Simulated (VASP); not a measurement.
All values below come from PBE GGA, VASP's PBE PAW potentials (set 64) (plane waves; VASP).

Input for VASP

**POSCAR**
```
W
1
   -1.6062620000     1.6082280000     1.5866090000
    1.6062620000    -1.6082280000     1.5866090000
    1.6062620000     1.6082280000    -1.5866090000
W
1
Direct
  0.0000000000   0.0000000000   0.0000000000
```

File KPOINTS:
```
Automatic
0
gamma
14 14 14
```

INCAR:
```
ALGO=Normal
EDIFF=1E-6
ENCUT=400
GGA=PE
ISIF=2
ISMEAR=1
LASPH=T
LCHARG=F
LMAXMIX=6
LREAL=F
LWAVE=F
NELM=100
PREC=Accurate
SIGMA=0.5
SYSTEM=W
```

POTCAR, in this order: W_sv (PBE.64 set). Program: vasp_std.

Unless said otherwise, spin-orbit coupling is left out, though it shifts the bands of the heavy elements here.

Problem. Estimate the energy per atom (σ→0), pressure, band gap (on the k-mesh).

Solution. 
* **energy per atom (σ→0)**: -12.944 eV/atom
* **band gap (on the k-mesh)**: none (metal, semimetal or under 0.01 eV)
* **pressure**: -4.19 GPa

**OSZICAR**
```
...
DAV:   5    -0.135925618328E+02   -0.57096E-04   -0.57095E-04 10579   0.279E-01    0.196E+01
DAV:   6    -0.130798207680E+02    0.51274E+00   -0.62225E-01 10097   0.104E+01    0.761E+00
DAV:   7    -0.129487536385E+02    0.13107E+00   -0.31969E-01 10547   0.699E+00    0.708E-01
DAV:   8    -0.129445124186E+02    0.42412E-02   -0.36652E-03  9746   0.899E-01    0.887E-02
DAV:   9    -0.129444793384E+02    0.33080E-04   -0.13792E-04 10846   0.144E-01    0.463E-02
DAV:  10    -0.129444765225E+02    0.28159E-05   -0.12860E-05 10253   0.516E-02    0.101E-02
DAV:  11    -0.129444771341E+02   -0.61152E-06   -0.20784E-07  5482   0.530E-03
   1 F= -.12944477E+02 E0= -.12944462E+02  d E =-.442239E-04
```

The compound is W in the bcc structure. The cell was not relaxed at this level, and its lattice is slightly strained from cubic to orthorhombic (Immm). The run is one of a series of settings (SIGMA = 0.5 against the base run), some of them coarse on purpose.
